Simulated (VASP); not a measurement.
Method: PBEsol GGA, VASP's PBE PAW potentials (set 64) (plane waves; VASP).

VASP input:

### INCAR
```
SYSTEM = Ag
PREC = Accurate
ENCUT = 500
EDIFF = 1E-6
NELM = 100
ALGO = Normal
LREAL = .FALSE.
LASPH = .TRUE.
ISMEAR = 1
SIGMA = 0.1
GGA = PS
LMAXMIX = 4
LWAVE = .FALSE.
LCHARG = .FALSE.
IBRION = 2
ISIF = 3
NSW = 40
EDIFFG = -0.02
PSTRESS = 100
```

KPOINTS:
```
Regular mesh
0
Gamma
 16 16 16
```

### POSCAR
```
Ag
1.0
  0.0000000000   1.9798313634   1.9798313634
  1.9798313634   0.0000000000   1.9798313634
  1.9798313634   1.9798313634   0.0000000000
Ag
1
Direct
  0.0000000000   0.0000000000   0.0000000000
```

POTCAR, in this order: Ag (PBE.64 set). Program: vasp_std.

### Question
Predict the energy per atom (σ→0, without the PV term) and band gap (on the k-mesh).

### Answer

| Property | Value |
|---|---|
| energy per atom (σ→0) | -3.277 eV/atom |
| band gap (on the k-mesh) | none (metal, semimetal or under 0.01 eV) |

**OSZICAR**
```
...
DAV:   5    -0.365533872829E+01   -0.41420E-05   -0.41417E-05  2890   0.648E-02    0.715E+00
DAV:   6    -0.329838760724E+01    0.35695E+00   -0.15757E+00  2651   0.138E+01    0.413E+00
DAV:   7    -0.328260172004E+01    0.15786E-01   -0.24649E-02  2868   0.167E+00    0.222E+00
DAV:   8    -0.327759970524E+01    0.50020E-02   -0.89042E-04  2659   0.307E-01    0.126E-01
DAV:   9    -0.327760559703E+01   -0.58918E-05   -0.73709E-06  3101   0.272E-02    0.114E-02
DAV:  10    -0.327760937922E+01   -0.37822E-05   -0.20298E-06  2804   0.145E-02    0.770E-03
DAV:  11    -0.327760906766E+01    0.31155E-06   -0.73566E-08  1359   0.306E-03
   1 F= -.23088762E+01 E0= -.23087098E+01  d E =-.230888E+01
```

The crystal is Ag in the fcc structure. It was relaxed first under an external pressure of 10 GPa. With PSTRESS set, F and E0 in the last line of OSZICAR include the PV term, so they lie above the energy in the table.
